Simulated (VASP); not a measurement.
Method: PBE GGA, VASP's PBE PAW potentials (set 64) (plane waves; VASP).

VASP ran on this input.

File POSCAR:
```
SiO2
1.0
  4.0842199613   0.0000000000   0.0000000000
  0.0000000000   4.0842199613   0.0000000000
  0.0000000000   0.0000000000   2.6412547760
Si O
2 4
Cart
  0.0000000000   0.0000000000   0.0000000000
  2.0421099806   2.0421099806   1.3206273880
  1.2398715903   1.2398715903   0.0000000000
  3.2819815709   0.8022383904   1.3206273880
  0.8022383904   3.2819815709   1.3206273880
  2.8443483710   2.8443483710   0.0000000000
```

### KPOINTS
```
Automatic
0
gamma
6 6 8
0 0 0
```

INCAR:
```
! general
SYSTEM =SiO2
PREC   =Accurate
ENCUT  =620
LREAL  =.False.
LASPH  =.True.

! electronic loop
EDIFF  =1E-6
NELM   =100
ALGO   =Normal

! smearing
ISMEAR =0
SIGMA  =0.05

! functional
GGA    =PE

! ions
IBRION =2
NSW    =40
ISIF   =3
EDIFFG =-0.02
PSTRESS=300

! output
LWAVE  =.False.
LCHARG =.False.
```

POTCAR, in this order: Si O (PBE.64 set). Program: vasp_std.

Problem. Predict the energy per atom (σ→0, without the PV term) and band gap (on the k-mesh).

Solution. 
| Item | Result |
|---|---|
| energy per atom (σ→0) | -7.661 eV/atom |
| band gap (on the k-mesh) | 6.49 eV |

File OSZICAR:
```
...
DAV:   6    -0.459367786464E+02    0.48046E+01   -0.18243E+01  2264   0.309E+01    0.863E+00
DAV:   7    -0.459437796868E+02   -0.70010E-02   -0.68325E-01  2364   0.571E+00    0.314E+00
DAV:   8    -0.459579712727E+02   -0.14192E-01   -0.23896E-02  2256   0.153E+00    0.110E+00
DAV:   9    -0.459638395408E+02   -0.58683E-02   -0.84409E-03  2352   0.964E-01    0.277E-01
DAV:  10    -0.459640358642E+02   -0.19632E-03   -0.28857E-04  2360   0.152E-01    0.335E-02
DAV:  11    -0.459640285176E+02    0.73465E-05   -0.64540E-05  2336   0.611E-02    0.483E-03
DAV:  12    -0.459640291710E+02   -0.65334E-06   -0.25839E-06  1772   0.143E-02
   1 F= -.37714309E+02 E0= -.37714309E+02  d E =-.377143E+02
```

The compound is SiO2 in the rutile structure, stishovite, a high-pressure form. It was relaxed first under an external pressure of 30 GPa. With PSTRESS set, F and E0 in the last line of OSZICAR are enthalpies, with the PV term added; the energy per atom in the table leaves it out.
